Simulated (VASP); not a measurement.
These are PBE GGA, VASP's PBE PAW potentials (set 64) (plane waves; VASP) values and carry that method's errors.

Input for VASP

KPOINTS:
```
k-points along high-symmetry lines
15
Line-mode
Reciprocal
  0.000000   0.000000   0.000000 ! GAMMA
  0.500000  -0.500000   0.500000 ! H

  0.500000  -0.500000   0.500000 ! H
  0.000000  -0.000000   0.500000 ! N

  0.000000  -0.000000   0.500000 ! N
  0.000000   0.000000   0.000000 ! GAMMA

  0.000000   0.000000   0.000000 ! GAMMA
  0.250000   0.250000   0.250000 ! P

  0.250000   0.250000   0.250000 ! P
  0.500000  -0.500000   0.500000 ! H

  0.250000   0.250000   0.250000 ! P
  0.000000  -0.000000   0.500000 ! N
```

POSCAR:
```
Rb
1
   -2.8362085323     2.8362085323     2.8362085323
    2.8362085323    -2.8362085323     2.8362085323
    2.8362085323     2.8362085323    -2.8362085323
Rb
1
Direct
  0.0000000000   0.0000000000   0.0000000000
```

INCAR:
```
! general
SYSTEM   =  Rb
PREC     =  Accurate
ENCUT    =  400   ! plane-wave cut-off (eV)
LREAL    =  .FALSE.   ! projection in real space or not
LASPH    =  .TRUE.
ICHARG   =  11

! electronic loop
EDIFF    =  1E-7
NELM     =  100
ALGO     =  Normal
LMAXMIX  =  4   ! l cut-off of mixed one-centre charges

! smearing
ISMEAR   =  0
SIGMA    =  0.05   ! width (eV)

! functional
GGA      =  PE   ! PBE

! output
LWAVE    =  .FALSE.
LCHARG   =  .FALSE.
LORBIT   =  11
```

POTCAR, in this order: Rb_sv (PBE.64 set). Program: vasp_std. Read from the step before: CHGCAR.

Output

### OSZICAR
```
       N       E                     dE             d eps       ncg     rms          rms(c)
DAV:   1     0.406672580158E+02    0.40667E+02   -0.29794E+03  1440   0.667E+02
DAV:   2     0.959898911190E+00   -0.39707E+02   -0.38552E+02  1592   0.128E+02
DAV:   3    -0.102057237191E+01   -0.19805E+01   -0.19760E+01  1928   0.332E+01
DAV:   4    -0.107221085079E+01   -0.51638E-01   -0.51571E-01  2336   0.458E+00
DAV:   5    -0.107262600720E+01   -0.41516E-03   -0.41515E-03  2152   0.314E-01
DAV:   6    -0.107262920315E+01   -0.31959E-05   -0.31959E-05  2304   0.207E-02
DAV:   7    -0.107262921117E+01   -0.80181E-08   -0.80642E-08  2176   0.114E-03
   1 F= -.10726292E+01 E0= -.10721102E+01  d E =-.103804E-02
```

File OUTCAR:
```
 val. band max:        0.3874151578   @ k =   0.1964   0.1964   0.1964

 cond. band min:       0.4459120672   @ k =   0.0893   0.0893   0.4107



 k-point     1 :       0.0000    0.0000    0.0000
  band No.  band energies     occupation
      1     -28.8989      2.00000
      2     -12.9415      2.00000
      3     -12.9415      2.00000
      4     -12.9415      2.00000
      5      -1.9619      2.00000
      6       3.6822      0.00000
      7       3.6822      0.00000
      8       3.6822      0.00000

 k-point     2 :       0.0357   -0.0357    0.0357
  band No.  band energies     occupation
      1     -28.8988      2.00000
      2     -12.9431      2.00000
      3     -12.9423      2.00000
      4     -12.9423      2.00000
      5      -1.9317      2.00000
      6       3.6458      0.00000
      7       3.6458      0.00000
      8       3.7010      0.00000

 k-point     3 :       0.0714   -0.0714    0.0714
  band No.  band energies     occupation
      1     -28.8985      2.00000
      2     -12.9478      2.00000
      3     -12.9447      2.00000
      4     -12.9447      2.00000
      5      -1.8417      2.00000
      6       3.5504      0.00000
      7       3.5504      0.00000
      8       3.7574      0.00000

 k-point     4 :       0.1071   -0.1071    0.1071
  band No.  band energies     occupation
      1     -28.8980      2.00000
      2     -12.9549      2.00000
      3     -12.9485      2.00000
      4     -12.9485      2.00000
      5      -1.6938      2.00000
      6       3.4250      0.00000
      7       3.4250      0.00000
      8       3.7806      0.00000

 k-point     5 :       0.1429   -0.1429    0.1429
  band No.  band energies     occupation
      1     -28.8974      2.00000
      2     -12.9637      2.00000
      3     -12.9537      2.00000
      4     -12.9537      2.00000
      5      -1.4911      2.00000
      6       3.2970      0.00000
      7       3.2970      0.00000
      8       3.3839      0.00000
...
```

The density is held fixed in this step, so its total energy and stress have no physical meaning. The occupations and the Fermi level behind them come from filling the k-points of the path alone, which don't sample the Brillouin zone evenly. The metal's true Fermi level has to be taken from the self-consistent run on a full mesh. Rb is a metal: band 5 crosses the Fermi level, and the small gap between the band edges printed in OUTCAR only reflects the spacing of the k-points along the path.

The compound is Rb in the bcc structure. It was relaxed first.
